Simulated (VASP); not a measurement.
Output of a VASP run:

### OUTCAR
```
 ion  position               nearest neighbor table
   1  0.000  0.000  0.000-   2 2.04   2 2.25   2 2.25   2 2.25   2 2.25   2 2.44
   2  0.545  0.455  0.455-   1 2.04   1 2.25   1 2.25   1 2.25   1 2.25   1 2.44
  LATTYP: Found a face centered cubic cell.
 ALAT       =     4.4826114020
 Subroutine PRICEL returns:
 Original cell was already a primitive cell.
 Subroutine GETGRP returns: Found  8 space group operations
The static configuration has the point symmetry C_4v.
The dynamic configuration has the point symmetry C_4v.
 Subroutine INISYM returns: Found  8 space group operations
 Subroutine IBZKPT returns following result:
 Found    244 irreducible k-points:

 Following reciprocal coordinates:
            Coordinates               Weight
  0.000000  0.000000  0.000000      1.000000
  0.071429  0.000000  0.000000      8.000000
  0.142857  0.000000  0.000000      8.000000
  0.214286  0.000000  0.000000      8.000000
  0.285714  0.000000  0.000000      8.000000
  0.357143  0.000000  0.000000      8.000000
  0.428571  0.000000  0.000000      8.000000
  0.500000  0.000000  0.000000      4.000000
  0.071429  0.071429  0.000000      4.000000
  0.000000  0.071429  0.071429      2.000000
  0.142857  0.071429  0.000000     16.000000
  0.000000  0.142857  0.071429      8.000000
  0.214286  0.071429  0.000000     16.000000
  0.000000  0.214286  0.071429      8.000000
  0.285714  0.071429  0.000000     16.000000
  0.000000  0.285714  0.071429      8.000000
  0.357143  0.071429  0.000000     16.000000
  0.000000  0.357143  0.071429      8.000000
  0.428571  0.071429  0.000000     16.000000
  0.000000  0.428571  0.071429      8.000000
  0.500000  0.071429  0.000000     16.000000
  0.000000  0.500000  0.071429      8.000000
 -0.428571  0.071429  0.000000     16.000000
  0.000000 -0.428571  0.071429      8.000000
 -0.357143  0.071429  0.000000     16.000000
  0.000000 -0.357143  0.071429      8.000000
 -0.285714  0.071429  0.000000     16.000000
  0.000000 -0.285714  0.071429      8.000000
 -0.214286  0.071429  0.000000     16.000000
  0.000000 -0.214286  0.071429      8.000000
 -0.142857  0.071429  0.000000     16.000000
  0.000000 -0.142857  0.071429      8.000000
 -0.071429  0.071429  0.000000      8.000000
  0.000000 -0.071429  0.071429      4.000000
  0.142857  0.142857  0.000000      4.000000
  0.000000  0.142857  0.142857      2.000000
  0.214286  0.142857  0.000000     16.000000
  0.000000  0.214286  0.142857      8.000000
  0.285714  0.142857  0.000000     16.000000
  0.000000  0.285714  0.142857      8.000000
   k-points           NKPTS =    244   k-points in BZ     NKDIM =    244   number of bands    NBANDS=     12
   number of dos      NEDOS =    301   number of ions     NIONS =      2
   total plane-waves  NPLWV =  21952
   dimension x,y,z NGX =    28 NGY =   28 NGZ =   28
   dimension x,y,z NGXF=    56 NGYF=   56 NGZF=   56
   ions per type =               1   1
   PREC   = accura    normal or accurate (medium, high low for compatibility)
   ISTART =      0    job   : 0-new  1-cont  2-samecut
   ICHARG =      2    charge: 1-file 2-atom 10-const
   ISPIN  =      1    spin polarized calculation?
   LNONCOLLINEAR =      F non collinear calculations
   LSORBIT =      F    spin-orbit coupling
   INIWAV =      1    electr: 0-lowe 1-rand  2-diag
   ENCUT  =  600.0 eV  44.10 Ry    6.64 a.u.   6.33  6.33  6.33*2*pi/ulx,y,z
   NELM   =    100;   NELMIN=  2; NELMDL= -5     # of ELM steps
   EDIFF  = 0.1E-06   stopping-criterion for ELM
   LREAL  =      F    real-space projection
   NLSPLINE    = F    spline interpolate recip. space projectors
   LMAXMIX     =    4 max onsite mixed and CHGCAR
   VOSKOWN=      0    Vosko Wilk Nusair interpolation
   EDIFFG = 0.1E-05   stopping-criterion for IOM
   NSW    =      0    number of steps for IOM
   NBLOCK =      1;   KBLOCK =      1    inner block; outer block
   IBRION =     -1    ionic relax: 0-MD 1-quasi-New 2-CG
...
```

OSZICAR:
```
       N       E                     dE             d eps       ncg     rms          rms(c)
DAV:   1     0.165753602016E+03    0.16575E+03   -0.99916E+03  5864   0.158E+03
DAV:   2    -0.128441574863E+02   -0.17860E+03   -0.17113E+03  6476   0.527E+02
DAV:   3    -0.233556689110E+02   -0.10512E+02   -0.99769E+01  8408   0.103E+02
DAV:   4    -0.240578956224E+02   -0.70223E+00   -0.69813E+00  9104   0.265E+01
DAV:   5    -0.240850093310E+02   -0.27114E-01   -0.26853E-01  8868   0.435E+00    0.133E+01
DAV:   6    -0.204574089933E+02    0.36276E+01   -0.19362E+01  9172   0.389E+01    0.389E+00
DAV:   7    -0.203353468472E+02    0.12206E+00   -0.75873E-01  8412   0.962E+00    0.238E+00
DAV:   8    -0.203337270496E+02    0.16198E-02   -0.11199E-01  8284   0.379E+00    0.607E-01
DAV:   9    -0.203316178867E+02    0.21092E-02   -0.18744E-02  8256   0.115E+00    0.285E-01
DAV:  10    -0.203320340033E+02   -0.41612E-03   -0.12752E-03  8616   0.472E-01    0.846E-02
DAV:  11    -0.203319753654E+02    0.58638E-04   -0.34570E-04  7484   0.142E-01    0.226E-02
DAV:  12    -0.203319760891E+02   -0.72371E-06   -0.21777E-05  8840   0.696E-02    0.660E-03
DAV:  13    -0.203319756741E+02    0.41504E-06   -0.59299E-07  8196   0.720E-03    0.561E-03
DAV:  14    -0.203319756631E+02    0.10947E-07   -0.27478E-07  5900   0.106E-02
   1 F= -.20331976E+02 E0= -.20332054E+02  d E =0.235909E-03
```

OUTCAR:
```
------------------------ aborting loop because EDIFF is reached ----------------------------------------
  FORCE on cell =-STRESS in cart. coord.  units (eV):
  Direction    XX          YY          ZZ          XY          YZ          ZX
  --------------------------------------------------------------------------------------
  Total        2.1980776     -0.0177031     -0.0177031      0.0000000      0.0000000      0.0000000
  in kB      156.3940833     -1.2595843     -1.2595843      0.0000000      0.0000000      0.0000000
  external PRESSURE =      51.2916383 kB  Pullay stress =       0.0000000 kB
  volume of cell :       22.52
      direct lattice vectors                 reciprocal lattice vectors
     0.000000000  2.241305701  2.241305701    -0.223084249  0.223084249  0.223084249
     2.241305701  0.000000000  2.241305701     0.223084249 -0.223084249  0.223084249
     2.241305701  2.241305701  0.000000000     0.223084249  0.223084249 -0.223084249
 POSITION                                       TOTAL-FORCE (eV/Angst)
 -----------------------------------------------------------------------------------
      0.00000      0.00000      0.00000        -2.248862      0.000000      0.000000
      2.04131      2.24131      2.24131         2.248862      0.000000      0.000000
 -----------------------------------------------------------------------------------
    total drift:                                0.000073     -0.000000     -0.000000
  FREE ENERGIE OF THE ION-ELECTRON SYSTEM (eV)
  ---------------------------------------------------
  free  energy   TOTEN  =       -20.3319756631 eV

  energy  without entropy=      -20.3322115723  energy(sigma->0) =      -20.33205430
```
(Selected blocks of OUTCAR.)

POSCAR:
```
NbC
1
    0.0000000000     2.2413057010     2.2413057010
    2.2413057010    -0.0000000000     2.2413057010
    2.2413057010     2.2413057010    -0.0000000000
Nb C
1 1
Direct
  0.0000000000   0.0000000000   0.0000000000
  0.5446168499   0.4553831501   0.4553831501
```

Problem. Write an INCAR and KPOINTS that could have produced this output.

Solution. This is not unique; one that fits is the input of the run itself, PBE GGA, plane waves, VASP's PBE PAW potentials (set 64).

INCAR:
```
LMAXMIX  =  4
LASPH  =  .TRUE.
SIGMA  =  0.1   ! width (eV)
ISIF  =  2
ISMEAR  =  1   ! Methfessel-Paxton
PREC  =  Accurate
LREAL  =  .FALSE.
ENCUT  =  600
EDIFF  =  1E-7
ALGO  =  Normal   ! blocked Davidson
SYSTEM  =  NbC
LWAVE  =  .FALSE.
NELM  =  100
LCHARG  =  .FALSE.
GGA  =  PE   ! PBE
```

KPOINTS:
```
Automatic mesh
0
Gamma
14 14 14
0 0 0
```

POTCAR, in this order: Nb_sv C (PBE.64 set). Program: vasp_std.

The compound is NbC in the rock salt structure. This cell was strained or had an atom moved on purpose. The electron count is odd and the run is not spin-polarised, which forces a metal.
